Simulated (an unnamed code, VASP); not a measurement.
# BN in two plane-wave programs

Aim: how closely do two programs agree when they are given the same cell, functional and k mesh? The cell is taken from a series of runs on this material, whose earlier steps may have relaxed, scaled, displaced or heated it; both programs get it as it stands.

Main program and level: unnamed code; plane waves, with VASP 6.6.1 beside it; PBEsol.

## 1. The starting structure

The structure is hexagonal, space group P6_3mc (No. 186). Conventional cell: a = 2.550 Å, b = 2.550 Å, c = 4.200 Å, α = 90.00°, β = 90.00°, γ = 120.00°. N has 4 B at 1.56 to 1.58 Å nearest. Nearest to B lie 4 N at 1.56 to 1.58 Å. Farther neighbours and most contacts between anions are not listed.

Coordinates:

```cif
data_structure
_symmetry_space_group_name_H-M 'P6_3mc'
_symmetry_Int_Tables_number 186
_cell_length_a 2.5500
_cell_length_b 2.5500
_cell_length_c 4.2000
_cell_angle_alpha 90.000
_cell_angle_beta 90.000
_cell_angle_gamma 120.000
_cell_volume 23.65
loop_
_atom_site_label
_atom_site_type_symbol
_atom_site_symmetry_multiplicity
_atom_site_Wyckoff_symbol
_atom_site_fract_x
_atom_site_fract_y
_atom_site_fract_z
_atom_site_occupancy
N1 N 2 b 0.33333 0.66667 0.37500 1
B1 B 2 b 0.33333 0.66667 0.00000 1
```

## 2. VASP: relaxation of cell and atoms, PBEsol, pair 1

The relaxed volume is the usual yardstick between codes: in a stiff, nearly cubic crystal its relative difference is about their pressure difference at one cell divided by the bulk modulus.

Lines of VASP's logs that name or quote its potential files are left out.

Contents of INCAR:

```
SYSTEM = BN
PREC = Accurate
ENCUT = 600
EDIFF = 1E-07
NELM = 120
ISMEAR = -1
SIGMA = 0.02
LREAL = .FALSE.
ALGO = Normal
GGA = PS
NBANDS = 14
LORBIT = 11
LWAVE = .FALSE.
LCHARG = .FALSE.
ISIF = 3
IBRION = 2
NSW = 80
EDIFFG = -0.005
LASPH = .TRUE.
GGA_COMPAT = .FALSE.
NELMIN = 4
EFERMI = MIDGAP
KPAR = 4
```

Contents of POSCAR:

```
BN
1.0
    2.5500000000      0.0000000000      0.0000000000
   -1.2750000000      2.2083647800      0.0000000000
    0.0000000000      0.0000000000      4.2000000000
N B
2 2
Direct
    0.3333333433      0.6666666767      0.3750000000
    0.6666666767      0.3333333433      0.8750000000
    0.3333333433      0.6666666767      0.0000000000
    0.6666666767      0.3333333433      0.5000000000
```

Contents of KPOINTS:

```
Automatic mesh
0
Gamma
13 13 7
0 0 0
```

PAW data sets: N and B (PBE family, release 64).

Started as:

```console
$ mpirun -np 4 vasp_std
```

Numbers of over 12 decimals in the logs are rounded to 6 here.

The log of the run:

```text
[banner, memory and clock lines left out]
running    4 mpi-ranks, on    1 nodes
 distrk:  each k-point on    1 cores,    4 groups
 distr:  one band on    1 cores,    1 groups

 POSCAR found type information on POSCAR N B
 POSCAR found :  2 types and       4 ions
|                                                                             |
|               ----> ADVICE to this user running VASP <----                  |
|                                                                             |
|     You enforced a specific xc type in the INCAR file but a different       |
|     [... a line on the potential file left out ...]
|     I HOPE YOU KNOW WHAT YOU ARE DOING!                                     |
|                                                                             |

 LDA part: xc-table for (Slater+PW92), standard interpolation
 POSCAR, INCAR and KPOINTS ok, starting setup
 FFT: planning ... GRIDC
 FFT: planning ... GRID_SOFT
 FFT: planning ... GRID
 WAVECAR not read
 entering main loop
       N       E                     dE             d eps       ncg     rms          rms(c)
DAV:   1     0.507371439835E+02    0.50737E+02   -0.93398E+03  2352   0.125E+03
DAV:   2    -0.354994344822E+02   -0.86237E+02   -0.80638E+02  3128   0.284E+02
DAV:   3    -0.385183974357E+02   -0.30190E+01   -0.30061E+01  3318   0.507E+01
DAV:   4    -0.385327144704E+02   -0.14317E-01   -0.14316E-01  2478   0.365E+00
DAV:   5    -0.385328200832E+02   -0.10561E-03   -0.10560E-03  3234   0.285E-01    0.924E+00
DAV:   6    -0.368347233417E+02    0.16981E+01   -0.32634E+00  3018   0.155E+01    0.445E+00
DAV:   7    -0.366739050338E+02    0.16082E+00   -0.26031E-01  2796   0.456E+00    0.266E+00
DAV:   8    -0.366333048582E+02    0.40600E-01   -0.60240E-02  2670   0.201E+00    0.241E-01
DAV:   9    -0.366320679214E+02    0.12369E-02   -0.25693E-03  3096   0.559E-01    0.121E-01
DAV:  10    -0.366321521218E+02   -0.84200E-04   -0.22796E-04  2850   0.136E-01    0.226E-02
DAV:  11    -0.366321506985E+02    0.14233E-05   -0.34146E-05  3072   0.528E-02    0.108E-02
DAV:  12    -0.366321511232E+02   -0.42467E-06   -0.34802E-06  3126   0.182E-02    0.166E-03
DAV:  13    -0.366321511893E+02   -0.66136E-07   -0.74825E-08  1974   0.314E-03
   1 F= -.36632151E+02 E0= -.36632151E+02  d E =-.366322E+02
[...]
2 F= -.36632625E+02 E0= -.36632625E+02  d E =-.474063E-03
[...]
3 F= -.36633934E+02 E0= -.36633934E+02  d E =-.178301E-02
[...]
4 F= -.36633940E+02 E0= -.36633940E+02  d E =-.629051E-05
 trial-energy change:   -0.000006  1 .order   -0.000006   -0.000045    0.000032
 step:   0.5283(harm=  0.5283)  dis= 0.00004  next Energy=   -36.633947 (dE=-0.130E-04)
 bond charge predicted
       N       E                     dE             d eps       ncg     rms          rms(c)
DAV:   1    -0.366339532663E+02   -0.12679E-04   -0.27020E-04  2682   0.149E-01    0.158E-02
DAV:   2    -0.366339484091E+02    0.48572E-05   -0.88326E-06  3168   0.293E-02    0.737E-03
DAV:   3    -0.366339472944E+02    0.11148E-05   -0.21225E-06  3018   0.127E-02    0.221E-03
DAV:   4    -0.366339471866E+02    0.10774E-06   -0.27236E-07  2712   0.501E-03    0.730E-04
DAV:   5    -0.366339471911E+02   -0.44520E-08   -0.30198E-08  1248   0.179E-03
   5 F= -.36633947E+02 E0= -.36633947E+02  d E =-.129900E-04
 curvature:  -0.27 expect dE=-0.143E-07 dE for cont linesearch -0.987E-09
 trial: gam=-0.01029 g(F)=  0.240E-07 g(S)=  0.298E-07 ort = 0.429E-06 (trialstep = 0.832E+00)
 search vector abs. value=  0.503E-07
 reached required accuracy - stopping structural energy minimisation
```

OUTCAR, selected parts (step 2):

```text
ion  position               nearest neighbor table
   1  0.333  0.667  0.375-   4 1.56   4 1.56   4 1.56   3 1.58
   2  0.667  0.333  0.875-   3 1.56   3 1.56   3 1.56   4 1.58
   3  0.333  0.667  0.000-   2 1.56   2 1.56   2 1.56   1 1.58
   4  0.667  0.333  0.500-   1 1.56   1 1.56   1 1.56   2 1.58

  LATTYP: Found a hexagonal cell.
 ALAT       =     2.5500000000
 C/A-ratio  =     1.6470588235

 Subroutine GETGRP returns: Found 12 space group operations
 (whereof  6 operations were pure point group operations)

The static configuration has the point symmetry C_3v.
 The point group associated with its full space group is C_6v.

 Found     84 irreducible k-points:

   k-points           NKPTS =     84   k-points in BZ     NKDIM =     84   number of bands    NBANDS=     14

   dimension x,y,z NGX =    20 NGY =   20 NGZ =   36
   dimension x,y,z NGXF=    40 NGYF=   40 NGZF=   72

   ENCUT  =  600.0 eV  44.10 Ry    6.64 a.u.   5.09  5.09  8.39*2*pi/ulx,y,z

   NELECT =      16.0000    total number of electrons

 k-points in reciprocal lattice and weights: Automatic mesh
   0.00000000  0.00000000  0.00000000       0.001
   0.07692308  0.00000000  0.00000000       0.005
   0.15384615  0.00000000  0.00000000       0.005
   0.23076923  0.00000000  0.00000000       0.005
   0.30769231  0.00000000  0.00000000       0.005
   0.38461538  0.00000000  0.00000000       0.005
   0.46153846  0.00000000  0.00000000       0.005
   0.07692308  0.07692308  0.00000000       0.005
   0.15384615  0.07692308  0.00000000       0.010
[...]
0.38461538  0.23076923  0.42857143       0.010
   0.30769231  0.30769231  0.42857143       0.010

 average (electrostatic) potential at core
       1 -60.3377       2 -60.3377       3 -24.4353       4 -24.4353

 E-fermi :  10.1123

 k-point     1 :       0.0000    0.0000    0.0000
  band No.  band energies     occupation
    ...
      4       5.4327      2.00000
      5       5.4327      2.00000
      6       7.2962      2.00000
      7       7.5795      2.00000
      8       7.5795      2.00000
      9      15.9041      0.00000
     10      15.9041      0.00000
     11      16.1464      0.00000
     12      17.1131      0.00000
     13      18.3417      0.00000
    ...

 k-point     2 :       0.0769    0.0000    0.0000
  band No.  band energies     occupation
    ...
      4       4.8308      2.00000
      5       5.1849      2.00000
      6       7.0794      2.00000
      7       7.1726      2.00000
      8       7.4436      2.00000
      9      15.6695      0.00000
     10      16.1680      0.00000
     11      16.3827      0.00000
     12      17.5312      0.00000
     13      18.7860      0.00000
    ...

 k-point     3 :       0.1538    0.0000    0.0000
  band No.  band energies     occupation
    ...
      4       3.3444      2.00000
      5       4.5862      2.00000
      6       5.8316      2.00000
      7       6.7819      2.00000
      8       7.0641      2.00000
      9      15.2790      0.00000
     10      16.7352      0.00000
     11      16.8152      0.00000
     12      18.3792      0.00000
     13      19.2894      0.00000
    ...

  Total        0.0010272      0.0010272      0.0006024      0.0000000      0.0000000     -0.0000000
  in kB        0.0699700      0.0699700      0.0410337      0.0000000      0.0000000     -0.0000000
  external PRESSURE =       0.0603246 kB  Pullay stress =       0.0000000 kB

  energy-cutoff  :      600.00
  volume of cell :       23.52
      direct lattice vectors                 reciprocal lattice vectors
     2.541701267  0.000000000  0.000000000     0.393437267  0.227151112 -0.000000000
    -1.270850634  2.201177867  0.000000000     0.000000000  0.454302224  0.000000000
     0.000000000  0.000000000  4.204256509     0.000000000 -0.000000000  0.237854184

 POSITION                                       TOTAL-FORCE (eV/Angst)
 -----------------------------------------------------------------------------------
      0.00000      1.46745      1.57543         0.000000     -0.000000      0.000352
      1.27085      0.73373      3.67755        -0.000000      0.000000      0.000352
      0.00000      1.46745      0.00117         0.000000     -0.000000     -0.000352
      1.27085      0.73373      2.10330         0.000000      0.000000     -0.000352
 -----------------------------------------------------------------------------------
    total drift:                               -0.000009     -0.000015      0.000008

  FREE ENERGIE OF THE ION-ELECTRON SYSTEM (eV)
  ---------------------------------------------------
  free  energy   TOTEN  =       -36.6339471911 eV

  energy  without entropy=      -36.6339471911  energy(sigma->0) =      -36.63394719

 reached required accuracy - stopping structural energy minimisation

 total charge
# of ion       s       p       d       tot
------------------------------------------
    1        1.206   2.748   0.000   3.954
    2        1.206   2.748   0.000   3.954
    3        0.676   1.365   0.000   2.041
    4        0.676   1.365   0.000   2.041
--------------------------------------------------
tot          3.765   8.225   0.000  11.991

[... 3 further parts left out ...]
```

CONTCAR:

```
BN
   1.00000000000000
     2.5417012674025106    0.0000000000000000    0.0000000000000000
    -1.2708506337012553    2.2011778667479462    0.0000000000000000
     0.0000000000000000    0.0000000000000000    4.2042565094745132
  N               B
     2     2
Direct
     0.3333333432999979    0.6666666766999967    0.3747214388599243
     0.6666666766999967    0.3333333432999979    0.8747214388599243
     0.3333333432999979    0.6666666766999967    0.0002785611400757
     0.6666666766999967    0.3333333432999979    0.5002785611400757
```

The run keeps the 12 symmetry operations of its start, so it cannot find a distortion of lower symmetry.

## 3. The unnamed code: relaxation of cell and atoms, PBEsol, pair 1

The unnamed code runs on its PAW soft_1 files.

The same cell, functional, mesh and smearing now go to the unnamed code.

Contents of input.yaml:

```yaml
crystal:
  lattice:
    - [2.55, 0.0, 0.0]
    - [-1.275, 2.20836478, 0.0]
    - [0.0, 0.0, 4.2]
  atoms:
    - { symbol: "N", position: [0.33333333, 0.66666667, 0.375] }
    - { symbol: "N", position: [0.66666667, 0.33333333, 0.875] }
    - { symbol: B, position: [0.33333333, 0.66666667, 0.0] }
    - { symbol: B, position: [0.66666667, 0.33333333, 0.5] }
kpoints:
  mp_grid: { grid: [13, 13, 7] }
scf:
  occupations: { method: fermi_dirac, width: 0.02 }
hamiltonian:
  xc: pbesol
  pseudopotentials: { kind: paw, paw: { folder: soft_1 }, xc_functional: pbe }
basis:
  ecutwfc: 600
output:
  forces: true
  stress: true
relax:
  f_tol: 0.005
  max_steps: 70
  cell: { stress_tol: 0.02, p_target: 0 }
```

Started as:

```console
$ dft run input.yaml --threads 4 --pin off --max-ram 10240MiB --backend cpu --events-out ev --progress --plain --runs-dir out
```

The log of the run:

```text
Engine: dft, aarch64-unknown-linux-gnu
Pseudopotentials: kind: paw
Pseudopotential: N, paw, valence charge 5, recommended cutoff 420 eV (normal), soft_1/N.paw
Pseudopotential: B, paw, valence charge 3, recommended cutoff 420 eV (normal), soft_1/B.paw
Functional definition: PBEsol
  exchange = pbesol_x
  correlation = pbesol_c
Crystal: 4 atoms, lattice volume = 23.652 Å³
Basis set: ecut = 600 eV, 785 PW (Γ), exchange–correlation on 48×48×72 points (8 copies of the dense FFT grid, shifted against one another)
Bands: 12, of which v1, the nominal top of the filled ones, is band 8 counted from 1 (7 counted from 0)
Symmetry: 12 space group operations
Space group: P63mc (ITA 186), of the structure as read, at distance tolerance 2.9e-5 Å
k-points: 84 of 1183 (time reversal used)
Non-local potential: N, projectors of the file, l = 0: 2, l = 1: 2, l = 2: 1
Non-local potential: B, projectors of the file, l = 0: 2, l = 1: 2, l = 2: 1
PAW form: soft (Blöchl's): semilocal exchange-correlation on the pseudo side does not see the compensation charge
PAW frozen core: N, regenerated for the run's functional, and the local potential with it (the file was generated under x = pbe(κ = 0.804, μ = 0.219515), c = pbe(β = 0.066725))
PAW frozen core: B, regenerated for the run's functional, and the local potential with it (the file was generated under x = pbe(κ = 0.804, μ = 0.219515), c = pbe(β = 0.066725))
PAW one-centre angular grid: N, 110 points (default); XC on 64 Gauss nodes
PAW one-centre angular grid: B, 110 points (default); XC on 64 Gauss nodes
Initial density: superposition of atomic densities (chi_scale 0.1, normalization cell, long waves kept (reshape's long-wave potential 0.00 eV rms))
Initial wavefunctions: pseudopotential atomic-orbital guess
Functional: x = pbesol(κ = 0.804, μ = 0.123457), c = pbesol(β = 0.046)
SCF iter   1: F=—  HF=-1068.887363 eV  |F-HF|=—  |Δ(HF+E_count)|=         —  Δρ=1.40e-1  dr2=3.71e0  ethr=3.10e-3  ⟨swp⟩=4.9  Hψ=5407  notcnv=0
preconditioner: auto → none  [insulator: Δε(μ)=6.632 eV  Ē_g=18.083 eV  σ=0.020 eV  W_gap=1.00  n_scr=2 (ndim 8)  ℏωp=30.5 eV  f_vac=0.000  D(μ)=0.00/eV (n_scr^D=0)  ε∞_Penn≈3.9]
SCF iter   2: F=—  HF=-1067.739262 eV  |F-HF|=—  |Δ(HF+E_count)|=    1.15e0  Δρ=6.17e-2  dr2=4.83e-1  ethr=3.10e-3  ⟨swp⟩=2.5  Hψ=2742  notcnv=0
SCF iter   3: F=—  HF=-1067.629118 eV  |F-HF|=—  |Δ(HF+E_count)|=   1.10e-1  Δρ=2.16e-2  dr2=6.45e-2  ethr=3.02e-3  ⟨swp⟩=2.4  Hψ=1874  notcnv=0
SCF iter   4: F=—  HF=-1067.618276 eV  |F-HF|=—  |Δ(HF+E_count)|=   1.08e-2  Δρ=2.56e-3  dr2=5.88e-4  ethr=4.03e-4  ⟨swp⟩=3.0  Hψ=2012  notcnv=0
SCF iter   5: F=—  HF=-1067.618364 eV  |F-HF|=—  |Δ(HF+E_count)|=   8.88e-5  Δρ=3.27e-4  dr2=1.54e-5  ethr=3.67e-6  ⟨swp⟩=2.7  Hψ=1810  notcnv=0
SCF iter   6: F=—  HF=-1067.618367 eV  |F-HF|=—  |Δ(HF+E_count)|=   2.13e-6  Δρ=1.71e-5  dr2=1.82e-8  ethr=6.25e-10  ⟨swp⟩=3.8  Hψ=4406  notcnv=0
SCF iter   7: F=-1067.618367 eV  HF=-1067.618367 eV  |F-HF|=3.57e-10  |Δ(HF+E_count)|=   5.27e-9  Δρ=1.64e-6  dr2=5.33e-10  ethr=1.14e-10  ⟨swp⟩=1.1  Hψ=3047  notcnv=0
SCF 1 converged in 7 iterations: F = -1067.618367 eV  dr2 = 5.33e-10
  greatest PAW one-centre occupation: 0.787 electrons in one spin orbital (limit 2), on the N atom at site 1 (counted from 0), in its partial waves of l = 0
relax step   1: F+E_penalty+E_count = -1067.61836660 eV  Δ(F+E_penalty+E_count) = +0.000e0 eV  max|allowed force component| = 4.038e-2 eV/Å  Δτ_max = 0.0000 Å  P = -2.515 GPa  Ω = 23.652 Å³  (7 SCF iters, dr2 threshold 1.00e-7 eV, accepted)
[...]
relax step   2: F+E_penalty+E_count = -1067.62026057 eV  Δ(F+E_penalty+E_count) = -1.894e-3 eV  max|allowed force component| = 4.055e-2 eV/Å  Δτ_max = 0.0020 Å  P = -1.099 GPa  Ω = 23.559 Å³  energy of the carried Pulay correction = +2.355e-5 eV  (4 SCF iters, dr2 threshold 4.00e-7 eV, accepted)
[...]
relax step   3: F+E_penalty+E_count = -1067.62058145 eV  Δ(F+E_penalty+E_count) = -3.209e-4 eV  max|allowed force component| = 1.849e-2 eV/Å  Δτ_max = 0.0005 Å  P = -0.261 GPa  Ω = 23.509 Å³  energy of the carried Pulay correction = +3.657e-5 eV  (4 SCF iters, dr2 threshold 4.00e-7 eV, accepted)
[...]
relax step   4: F+E_penalty+E_count = -1067.62060830 eV  Δ(F+E_penalty+E_count) = -2.686e-5 eV  max|allowed force component| = 8.369e-3 eV/Å  Δτ_max = 0.0006 Å  P = -0.010 GPa  Ω = 23.494 Å³  energy of the carried Pulay correction = +4.035e-5 eV  (4 SCF iters, dr2 threshold 1.81e-7 eV, accepted)
[...]
relax step   5: F+E_penalty+E_count = -1067.62061226 eV  Δ(F+E_penalty+E_count) = -3.959e-6 eV  max|allowed force component| = 2.003e-5 eV/Å  Δτ_max = 0.0002 Å  P = -0.002 GPa  Ω = 23.493 Å³  energy of the carried Pulay correction = +4.054e-5 eV  (3 SCF iters, dr2 threshold 2.60e-8 eV, accepted)
[...]
relax step   6: F+E_penalty+E_count = -1067.62057050 eV  Δ(F+E_penalty+E_count) = +4.177e-5 eV  max|allowed force component| = 8.584e-6 eV/Å  Δτ_max = 0.0000 Å  P = -0.002 GPa  Ω = 23.493 Å³  stress off target by 3.92e-3 GPa  SCF on the basis re-selected at this cell (its energy is not comparable with the rows above)  (4 SCF iters)
basis re-selected at this cell: Δ(F+E_penalty+E_count) = +4.177e-5 eV, ΔP = +0.000 GPa vs the last step (what re-selecting the basis moved, of the pressure what is left beyond the Pulay correction that the steps carried, after the strain that the cell walked since its last selection, with what the two solves' SCF thresholds leave and, on support functions, any second-order correction that the steps lacked; it is no m [...]
SCF converged after 4 iterations
Free energy (F): -1067.620570 eV
Harris-Foulkes:  -1067.620570 eV  (|F-HF|=4.55e-13)
Internal energy: -1067.620570 eV  (E = F + TS)
E sigma→0 (E₀):  -1067.620570 eV
Fermi energy:    13.903586 eV
--- Per-component energies (eV) ---
  E_band       = 52.653878
  E_kinetic    = 366.718055
  E_local      = -316.719516  (includes V_loc(G=0)·N_el)
  E_nonlocal   = 84.894485
  E_hartree    = 97.299044
  E_xc         = -185.110794
  E_vxc        = -229.797579  (∫ρ·V_xc dr)
  E_paw        = -397.601858  (= ΣΔE_a)
  E_vpaw       = -47.039713  (= ΣTr[D̂ρ^β])
  E_aug_tail   = 0.000043  (compensation charges beyond the density's cutoff)
  E_ewald      = -717.185650
  E_core_change = 0.085619  (= ΣΔE_core)
  E_smearing   = -0.000000  (= −TS)
  E_closure    = -0.000000  (closes the sum)
  Σ components = -1067.620570   (vs F -1067.620570, Δ=0.00e0)
--- Forces (eV/Å), atoms counted from 1 ---
  atom   1  N     -0.00000000     0.00000000    -0.00000867
  atom   2  N      0.00000000    -0.00000000    -0.00000867
  atom   3  B     -0.00000000    -0.00000000     0.00000850
  atom   4  B     -0.00000000     0.00000000     0.00000850
  max |Σ_I F_I| component: 3.41e-7 eV/Å
--- Stress (GPa, compression-positive) ---
       -0.000484       0.000000       0.000000
        0.000000      -0.000484       0.000000
        0.000000       0.000000      -0.003917
  P = ⅓ Tr σ = -0.0016 GPa (-0.016 kbar)
--- Relaxed structure (5 steps of the walk, 5 accepted, 1 SCFs on fresh bases) ---
  F+E_penalty+E_count = -1067.62057050 eV   max|allowed force component| = 8.584e-6 eV/Å   (the final SCF, on the basis selected at the relaxed cell)
  cell:  # Å, volume = 23.4933 Å³
    - [2.540636, 0, 0]
    - [-1.270318, 2.200255, 0]
    - [0, 0.0, 4.202709]
  atoms:
    - { symbol: N, position: [0.333333, 0.666667, 0.374737] }
    - { symbol: N, position: [0.666667, 0.333333, 0.874737] }
    - { symbol: B, position: [0.333333, 0.666667, 0.00026298] }
    - { symbol: B, position: [0.666667, 0.333333, 0.500263] }
```

Together with a second run for the bands and any earlier pass of the relaxation (not shown), it took 12 s on 4 threads of Arm Neoverse N1, shared host.

## 4. Side by side

Known differences besides the potentials themselves: the unnamed code makes its cores anew for this functional, VASP keeps those of its PBE data sets; the unnamed code adds a Pulay correction to the stress that steers its cell, VASP none. Total energies have different zeros and are not compared.

Both answers:

```tsv
quantity	unnamed code	VASP	difference
volume (Å³)	23.49	23.52	-0.12 %
edge a after relaxation, in the typed setting (Å)	2.541	2.542	-0.04 %
edge c after relaxation, in the typed setting (Å)	4.203	4.204	-0.04 %
```

[end of part 1 of 2]

[Lines on the potential files, build, host, timing and source positions are cut from VASP's logs without a mark.]

[Logs are printed without paths, hosts, clocks, repeated set-up lines and the standing remarks that a program may print on its own settings, such as how far it seeks lower states.]

[Hosts, paths, dates, database ids (printed as entryN), source tags and the programs' standing remarks are cut or masked in the printed files.]

[VASP runs that did not converge can be left out without a line of their own.]
